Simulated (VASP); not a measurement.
Method: modified Becke-Johnson potential (mBJ) with spin-orbit coupling, VASP's PBE PAW potentials (set 64) (plane waves; VASP).

The input files of a VASP run:

**INCAR**
```
SYSTEM = ZnSe
PREC = Accurate
ENCUT = 400
EDIFF = 1E-6
NELM = 200
ALGO = Normal
LREAL = .FALSE.
LASPH = .TRUE.
ISMEAR = 0
SIGMA = 0.05
METAGGA = MBJ
LMIXTAU = .TRUE.
LMAXMIX = 4
LWAVE = .FALSE.
LCHARG = .FALSE.
LORBIT = 11
ISIF = 0
LSORBIT = .TRUE.
MAGMOM = 0 0 0 0 0 0 0 0 0 0 0 0
GGA_COMPAT = .FALSE.
```

**POSCAR**
```
ZnSe
1.0
  5.5098879969   0.0000000000   0.0000000000
  0.0000000000   3.9070837173   0.0000000000
  0.0000000000   0.0000000000   4.0600863207
Zn Se
2 2
Cartesian
  0.0199145491   0.0000000000   4.0600863207
  2.7748585475   1.9535418586   2.0300431603
  1.3575574501   0.0000000000   2.0300431603
  4.1125014486   1.9535418586   0.0000000000
```

KPOINTS:
```
Automatic mesh
0
Gamma
4 6 6
0 0 0
```

KPOINTS_OPT:
```
k-points along high-symmetry lines
15
Line-mode
Reciprocal
  0.000000   0.000000   0.000000 ! GAMMA
  0.500000   0.500000   0.000000 ! S

  0.000000   0.000000   0.000000 ! GAMMA
  0.000000   0.000000   0.500000 ! Z

  0.000000   0.000000   0.000000 ! GAMMA
  0.500000   0.000000   0.000000 ! X

  0.000000   0.000000   0.000000 ! GAMMA
  0.000000   0.500000   0.000000 ! Y

  0.000000   0.000000   0.000000 ! GAMMA
  0.500000   0.000000   0.500000 ! U

  0.000000   0.000000   0.000000 ! GAMMA
  0.000000   0.500000   0.500000 ! T

  0.500000   0.500000   0.000000 ! S
  0.500000   0.500000   0.500000 ! R

  0.000000   0.000000   0.500000 ! Z
  0.500000   0.500000   0.500000 ! R
```

POTCAR, in this order: Zn Se (PBE.64 set). Program: vasp_ncl.

What VASP printed:

### OSZICAR
```
       N       E                     dE             d eps       ncg     rms          rms(c)
DAV:   1     0.704732955968E+03    0.70473E+03   -0.14000E+04  5632   0.156E+03
DAV:   2     0.472451283862E+03   -0.23228E+03   -0.22551E+03  5668   0.366E+02
DAV:   3     0.443639847498E+03   -0.28811E+02   -0.28532E+02  6320   0.135E+02
DAV:   4     0.442600390200E+03   -0.10395E+01   -0.10365E+01  6588   0.247E+01
DAV:   5     0.442590430569E+03   -0.99596E-02   -0.99544E-02  6352   0.254E+00    0.143E+01
DAV:   6     0.443008223792E+03    0.41779E+00   -0.47159E+01  6876   0.139E+02    0.171E+01
DAV:   7     0.444509934777E+03    0.15017E+01   -0.78215E+00  5932   0.275E+01    0.128E+01
DAV:   8     0.445202555425E+03    0.69262E+00   -0.19350E+01  5648   0.372E+01    0.389E+00
DAV:   9     0.441473618498E+03   -0.37289E+01   -0.64915E+01  5820   0.711E+01    0.991E+00
DAV:  10     0.442813189791E+03    0.13396E+01   -0.48868E+00  5844   0.279E+01    0.889E+00
DAV:  11     0.442843776985E+03    0.30587E-01   -0.36875E-02  6456   0.166E+00    0.877E+00
DAV:  12     0.442503625793E+03   -0.34015E+00   -0.11033E-01  5740   0.577E+00    0.106E+01
DAV:  13     0.440072191565E+03   -0.24314E+01   -0.99132E-01  6884   0.152E+01    0.197E+01
DAV:  14     0.445361424846E+03    0.52892E+01   -0.48872E+00  5692   0.130E+01    0.118E+01
DAV:  15     0.446916995045E+03    0.15556E+01   -0.33492E+00  7432   0.175E+01    0.385E+00
DAV:  16     0.446971743360E+03    0.54748E-01   -0.52865E-01  5960   0.631E+00    0.447E+00
DAV:  17     0.447005559987E+03    0.33817E-01   -0.13078E-02  6028   0.768E-01    0.405E+00
DAV:  18     0.447350859200E+03    0.34530E+00   -0.14931E-02  5764   0.162E+00    0.222E+00
DAV:  19     0.447665459121E+03    0.31460E+00   -0.68691E-02  5828   0.185E+00    0.848E-01
DAV:  20     0.447829498169E+03    0.16404E+00   -0.17519E-02  6364   0.111E+00    0.345E-01
DAV:  21     0.447996181149E+03    0.16668E+00   -0.53178E-03  6088   0.118E+00    0.142E+00
DAV:  22     0.448037793715E+03    0.41613E-01   -0.11691E-02  5796   0.169E+00    0.572E-01
DAV:  23     0.448033883199E+03   -0.39105E-02   -0.87758E-03  5688   0.900E-01    0.382E-01
DAV:  24     0.448030020371E+03   -0.38628E-02   -0.53675E-04  6220   0.213E-01    0.526E-01
DAV:  25     0.448004448232E+03   -0.25572E-01   -0.18399E-04  6636   0.212E-01    0.592E-01
DAV:  26     0.448006426277E+03    0.19780E-02   -0.19001E-04  5696   0.226E-01    0.588E-01
DAV:  27     0.448030052848E+03    0.23627E-01   -0.73737E-04  5716   0.140E-01    0.608E-01
DAV:  28     0.448029723526E+03   -0.32932E-03   -0.17406E-04  5820   0.127E-01    0.662E-01
DAV:  29     0.448067019099E+03    0.37296E-01   -0.19391E-04  6912   0.298E-01    0.375E-01
DAV:  30     0.448102848914E+03    0.35830E-01   -0.63191E-05  6696   0.106E-01    0.212E-01
DAV:  31     0.448124460606E+03    0.21612E-01   -0.73558E-05  5752   0.594E-02    0.168E-01
DAV:  32     0.448139067441E+03    0.14607E-01   -0.16862E-05  5880   0.368E-02    0.931E-02
DAV:  33     0.448138894013E+03   -0.17343E-03   -0.85921E-06  5964   0.406E-02    0.779E-02
DAV:  34     0.448142525158E+03    0.36311E-02   -0.13931E-05  5908   0.416E-02    0.337E-02
DAV:  35     0.448134835566E+03   -0.76896E-02   -0.14643E-05  6204   0.345E-02    0.187E-02
DAV:  36     0.448131344848E+03   -0.34907E-02   -0.70165E-06  6112   0.307E-02    0.898E-03
DAV:  37     0.448128931083E+03   -0.24138E-02   -0.35155E-06  5596   0.135E-02    0.557E-03
DAV:  38     0.448128587831E+03   -0.34325E-03   -0.46024E-07  3100   0.546E-03    0.639E-03
DAV:  39     0.448128635322E+03    0.47492E-04   -0.12846E-07  2884   0.482E-03    0.332E-03
DAV:  40     0.448129210126E+03    0.57480E-03   -0.80740E-08  2876   0.223E-03    0.310E-03
DAV:  41     0.448129305187E+03    0.95060E-04   -0.68050E-08  2876   0.178E-03    0.225E-03
DAV:  42     0.448129508510E+03    0.20332E-03   -0.34640E-08  2876   0.213E-03    0.250E-03
DAV:  43     0.448129510612E+03    0.21015E-05   -0.25513E-08  2876   0.108E-03    0.236E-03
DAV:  44     0.448129318698E+03   -0.19191E-03   -0.52598E-09  2876   0.921E-04    0.106E-03
DAV:  45     0.448129206255E+03   -0.11244E-03   -0.25361E-09  2876   0.747E-04    0.292E-04
DAV:  46     0.448129177177E+03   -0.29077E-04   -0.14123E-09  2876   0.400E-04    0.111E-04
DAV:  47     0.448129164074E+03   -0.13103E-04   -0.57958E-10  2876   0.153E-04    0.114E-04
DAV:  48     0.448129169125E+03    0.50505E-05   -0.13757E-10  2876   0.154E-04    0.596E-05
DAV:  49     0.448129166196E+03   -0.29284E-05   -0.85845E-11  2876   0.567E-05    0.464E-05
DAV:  50     0.448129170230E+03    0.40334E-05   -0.11234E-11  2876   0.228E-05    0.113E-05
DAV:  51     0.448129173642E+03    0.34124E-05   -0.60052E-12  2876   0.236E-05    0.811E-06
DAV:  52     0.448129172378E+03   -0.12639E-05    0.64987E-13  2876   0.293E-05    0.550E-06
DAV:  53     0.448129171928E+03   -0.45022E-06    0.17040E-12  2876   0.842E-06
   1 F= 0.44812917E+03 E0= 0.44812917E+03  d E =-.194623E-14  mag=    -0.0000    -0.0000    -0.0000
       N       E                     dE             ncg
       N       E                     dE             ncg
```

OUTCAR:
```
------------------------ aborting loop because EDIFF is reached ----------------------------------------
  volume of cell :       87.40
      direct lattice vectors                 reciprocal lattice vectors
     5.509887997  0.000000000  0.000000000     0.181491892  0.000000000  0.000000000
     0.000000000  3.907083717  0.000000000     0.000000000  0.255945373  0.000000000
     0.000000000  0.000000000  4.060086321     0.000000000  0.000000000  0.246300182
  FREE ENERGIE OF THE ION-ELECTRON SYSTEM (eV)
  ---------------------------------------------------
  free  energy   TOTEN  =       448.1291719281 eV

  energy  without entropy=      448.1291719281  energy(sigma->0) =      448.12917193

     CMBJ =    1.0000

     CMBJA=   -0.0120

     CMBJB=    1.0230

     CMBJE=    0.5000

    CMBJ =    1.2792

 total charge

# of ion       s       p       d       tot
------------------------------------------
    1        0.443   0.422   9.810  10.674
    2        0.443   0.422   9.810  10.674
    3        1.559   2.730   0.033   4.322
    4        1.559   2.730   0.033   4.322
--------------------------------------------------
tot          4.004   6.303  19.686  29.993

 magnetization (x)

# of ion       s       p       d       tot
------------------------------------------
    1        0.000  -0.000   0.000   0.000
    2        0.000  -0.000   0.000  -0.000
    3       -0.000   0.000  -0.000   0.000
    4       -0.000   0.000  -0.000   0.000
--------------------------------------------------
tot          0.000  -0.000   0.000  -0.000

 magnetization (y)

# of ion       s       p       d       tot
------------------------------------------
    1        0.000   0.000  -0.000   0.000
    2        0.000   0.000  -0.000   0.000
    3        0.000   0.000   0.000   0.000
    4        0.000   0.000   0.000   0.000
--------------------------------------------------
tot          0.000   0.000  -0.000   0.000

 magnetization (z)

# of ion       s       p       d       tot
------------------------------------------
    1       -0.000  -0.000   0.000  -0.000
    2       -0.000  -0.000   0.000  -0.000
    3       -0.000   0.000  -0.000  -0.000
    4       -0.000   0.000  -0.000  -0.000
--------------------------------------------------
tot         -0.000  -0.000  -0.000  -0.000

 Ion:    1  E_soc:     -0.0077225

 Ion:    2  E_soc:     -0.0077225

 Ion:    3  E_soc:     -0.0322098

 Ion:    4  E_soc:     -0.0322098
```
(Selected blocks of OUTCAR.)

### OUTCAR
```
 val. band max:        2.4067859601   @ k =   0.0000   0.0000   0.0000

 cond. band min:       5.1334704360   @ k =   0.0000   0.0000   0.0000


 Fermi energy:         2.6584552444

 k-point     1 :       0.0000    0.0000    0.0000
  band No.  band energies     occupation
      1     -11.0306      1.00000
      2     -11.0306      1.00000
      3      -9.9497      1.00000
      4      -9.9497      1.00000
      5      -4.2520      1.00000
      6      -4.2520      1.00000
      7      -4.2425      1.00000
      8      -4.2425      1.00000
      9      -4.1405      1.00000
     10      -4.1405      1.00000
     11      -4.0403      1.00000
     12      -4.0403      1.00000
     13      -3.8949      1.00000
     14      -3.8949      1.00000
     15      -3.8492      1.00000
     16      -3.8492      1.00000
     17      -3.6170      1.00000
     18      -3.6170      1.00000
     19      -3.6140      1.00000
     20      -3.6140      1.00000
     21      -3.6044      1.00000
     22      -3.6044      1.00000
     23      -3.3870      1.00000
     24      -3.3870      1.00000
     25      -2.1062      1.00000
     26      -2.1062      1.00000
     27      -0.1969      1.00000
     28      -0.1969      1.00000
     29       0.2392      1.00000
     30       0.2392      1.00000
     31       1.9569      1.00000
     32       1.9569      1.00000
     33       2.2890      1.00000
     34       2.2890      1.00000
     35       2.4068      1.00000
     36       2.4068      1.00000
     37       5.1335      0.00000
     38       5.1335      0.00000
     39       5.8568      0.00000
     40       5.8568      0.00000
     41       6.6073      0.00000
     42       6.6073      0.00000
     43       8.6049      0.00000
     44       8.6049      0.00000

 k-point     2 :       0.2500    0.0000    0.0000
  band No.  band energies     occupation
      1     -10.8922      1.00000
      2     -10.8922      1.00000
      3     -10.1315      1.00000
      4     -10.1315      1.00000
...
```

mBJ is a potential without an energy functional, so only the levels count.

The compound is ZnSe in the zinc blende structure. This is a bulk cell without vacuum, strained like a (110) film: about -2 % along each of the in-plane axes a and b, with c along the film's normal.
